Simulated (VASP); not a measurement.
# Sm3H2 (P6/mmm) in VASP: notebook, part 2 of 2

VASP 6.6.1.

### Step 6. Relaxation of cell and atoms, PBE

This run uses another cell than the first one, of 30.04 Å³/atom.

Contents of INCAR:

```
SYSTEM = Sm3H2
PREC = Accurate
ENCUT = 500
EDIFF = 1E-7
ISMEAR = 0
SIGMA = 0.1
LREAL = .False.
LASPH = .True.
NELM = 200
ALGO = Normal
ISIF = 3
LWAVE = .False.
LCHARG = .False.
GGA = PE
IBRION = 2
NSW = 100
EDIFFG = -0.01
GGA_COMPAT = .False.
NELMIN = 4
LMAXMIX = 6
```

Contents of KPOINTS:

```
Automatic mesh
0
Gamma
  6 6 8
  0 0 0
```

Contents of POSCAR:

```
Sm3H2
1.0
    5.9909031576      0.0000000000      0.0000000000
   -2.9954515788      5.1882743261      0.0000000000
    0.0000000000      0.0000000000      4.8320672855
Sm H
3 2
Direct
    0.3333333333      0.6666666667      0.5000000000
    0.6666666667      0.3333333333      0.5000000000
    0.0000000000      0.0000000000      0.5000000000
    0.0000000000      0.0000000000      0.9237804671
    0.0000000000      0.0000000000      0.0762195329
```

Potentials or basis: VASP PAW PBE potentials, release 64 (Sm_3, H), 4f in core.

On the command line:

```bash
> cat potpaw_PBE.64/Sm_3/POTCAR potpaw_PBE.64/H/POTCAR > POTCAR
> mpirun -np 1 vasp_std > vasp.out
```

OUTCAR:

```text
SYSTEM = Sm3H2
   PREC = Accurate
   ENCUT = 500
   EDIFF = 1E-7
   ISMEAR = 0
   LREAL = .False.
   LASPH = .True.
   NELM = 200
   ISIF = 3
   GGA = PE
   IBRION = 2
   NSW = 100
   EDIFFG = -0.01
   NELMIN = 4

 ion  position               nearest neighbor table
   1  0.333  0.667  0.500-   3 3.46   2 3.46   2 3.46   3 3.46   3 3.46   2 3.46
   2  0.667  0.333  0.500-   1 3.46   3 3.46   1 3.46   3 3.46   3 3.46   1 3.46
   3  0.000  0.000  0.500-   4 2.05   5 2.05   1 3.46   2 3.46   2 3.46   1 3.46   2 3.46   1 3.46

   4  0.000  0.000  0.924-   5 0.74   3 2.05
   5  0.000  0.000  0.076-   4 0.74   3 2.05

  LATTYP: Found a hexagonal cell.
 ALAT       =     5.9909031576
[... 383 lines left out ...]
--------------------------------------- Ionic step        6  -------------------------------------------

 number of electron      34.9999996 magnetization

 Free energy of the ion-electron system (eV)
  ---------------------------------------------------
  ext. energy  EPLUGINS =         0.00000000
  ---------------------------------------------------
  free energy    TOTEN  =       -16.83729787 eV

  energy without entropy =      -16.79731286  energy(sigma->0) =      -16.81730536

 E-fermi :   1.3804     XC(G=0):  -8.1957

 val. band max:        1.3778398891   @ k =   0.5000   0.0000   0.3750
 cond. band min:       1.3806801016   @ k =   0.1667   0.0000   0.5000
 fundamental gap:      0.0028402124
 Fermi energy:         1.3804286098

 k-point     1 :       0.0000    0.0000    0.0000
  band No.  band energies     occupation
      1     -40.2288      2.00000
      2     -40.1382      2.00000
      3     -39.8532      2.00000
      4     -19.7984      2.00000
      5     -19.7984      2.00000
      6     -19.7355      2.00000
[... 565 lines left out ...]
     20       1.6836      0.00002
     21       1.9698      0.00000

 [... further k-points ...]
[... 5 lines left out ...]
  --------------------------------------------------------------------------------------
  -------------------------------------------------------------------------------------
  Total        0.0165071      0.0165071      0.0005033      0.0000000      0.0000000     -0.0000000
  in kB        0.1745337      0.1745337      0.0053213      0.0000000      0.0000000     -0.0000000
  external PRESSURE =       0.1181295 kB  Pullay stress =       0.0000000 kB
[... 20 lines left out ...]
  FREE ENERGIE OF THE ION-ELECTRON SYSTEM (eV)
  ---------------------------------------------------
  free  energy   TOTEN  =       -16.8372978654 eV

  energy  without entropy=      -16.7973128593  energy(sigma->0) =      -16.81730536

 reached required accuracy - stopping structural energy minimisation
```

Wall time 4.3 min (1 thread of Intel Xeon Platinum 8488C (Sapphire Rapids), shared host); peak memory 0.33 GiB.

What came out:

```yaml
Free_energy: -16.8373 eV
Relaxed_volume: 30.31 Å³/atom
Relaxed_cell: a = 5.982 Å, b = 5.982 Å, c = 4.890 Å, α = 90.00°, β = 90.00°, γ = 120.00°
Space_group_after_relaxing_to_0.1_Å: P6/mmm (No. 191)
Energy_gained_by_relaxing: 0.6 meV/atom
Ionic_steps: 6
Pressure_after_relaxing: 0.0 GPa
Largest_force_after_relaxing: 0.010 eV/Å
Band_gap_on_the_k_mesh: zero (an odd number of electrons rules out a gap without spin polarisation)
```

Forces in eV/Å, atoms in the order of the input:
```
Sm   0.000  0.000  0.000
Sm   0.000  0.000  0.000
Sm   0.000  0.000  0.000
H    0.000  0.000  0.010
H    0.000  0.000 -0.010
```

Step by step:
```
step  energy change (eV)  largest force (eV/Å)  pressure (GPa)  volume (Å³)
   1              0.0000                0.2155            0.08       150.19
   2              0.0004                0.3466            0.09       150.50
   3             -0.0012                0.0364            0.08       150.34
   4             -0.0021                0.0235            0.06       150.69
   5             -0.0029                0.0132            0.01       151.61
   6             -0.0029                0.0098            0.01       151.53
```

Final structure:
```
Sm H
1.0
     5.98199    0.00000    0.00000
    -2.99099    5.18055    0.00000
     0.00000    0.00000    4.88969
Sm H
3 2
Direct
  0.33333 0.66667 0.50000
  0.66667 0.33333 0.50000
  0.00000 0.00000 0.50000
  0.00000 0.00000 0.92514
  0.00000 0.00000 0.07486
```

Caveat: spin-orbit coupling is left out, which moves the levels of the heavy elements; the 4f electrons are frozen in the core, so they carry no moment and show no levels. Spin polarisation is off, so any magnetic state and its effect on volume and gap are missing.

### Step 7. The runs side by side

| task | cell | k mesh | gap on the mesh (eV) | pressure (GPa) | relaxed volume (Å³/atom) | largest force (eV/Å) |
| --- | --- | --- | --- | --- | --- | --- |
| single point | a = 4.968, b = 4.968, c = 4.640 Å, angles 90.0, 90.0, 120.0°, 5 atoms, atomic positions A | 6 × 6 × 4 | none | 18.8 | - | 2.90 |
| single point | a = 5.991, b = 5.991, c = 4.832 Å, angles 90.0, 90.0, 120.0°, 5 atoms, atomic positions B | 6 × 6 × 4 | none | 0.1 | - | 0.05 |
| single point | a = 5.971, b = 5.971, c = 4.887 Å, angles 90.0, 90.0, 120.0°, 5 atoms, atomic positions C | 6 × 6 × 8 | none | 0.1 | - | 0.05 |
| relaxation of cell and atoms | relaxed from a = 4.968, b = 4.968, c = 4.640 Å, angles 90.0, 90.0, 120.0°, 5 atoms, atomic positions A | 6 × 6 × 4 | none | -0.1 | 30.16 | 0.04 |
| relaxation of cell and atoms | relaxed from a = 5.991, b = 5.991, c = 4.832 Å, angles 90.0, 90.0, 120.0°, 5 atoms, atomic positions B | 6 × 6 × 8 | none | 0.0 | 30.31 | 0.01 |

Alike in all rows: level PBE; potentials or basis VASP PAW PBE potentials, release 64 (Sm_3, H), 4f in core; no spin polarisation; cutoff (eV) 500; smearing gaussian 0.1 eV.

Caveats: spin-orbit coupling is left out, which moves the levels of the heavy elements; the 4f electrons are frozen in the core, so they carry no moment and show no levels; the stress differs along the axes, from 6 to 25 GPa (at least some runs); forces of over 1 eV/Å act on the atoms, so gaps and moduli don't describe the material at rest (at least some runs); the volume moved by over 15 % at a fixed basis, so the end points are rough (at least some runs); the highest band is partly filled, so the run has too few bands (at least some runs).

Total energies depend on the potentials used, so only differences within one code and one set of settings carry meaning.

The gap in the log of VASP goes by the Fermi energy; the results here count the filled bands.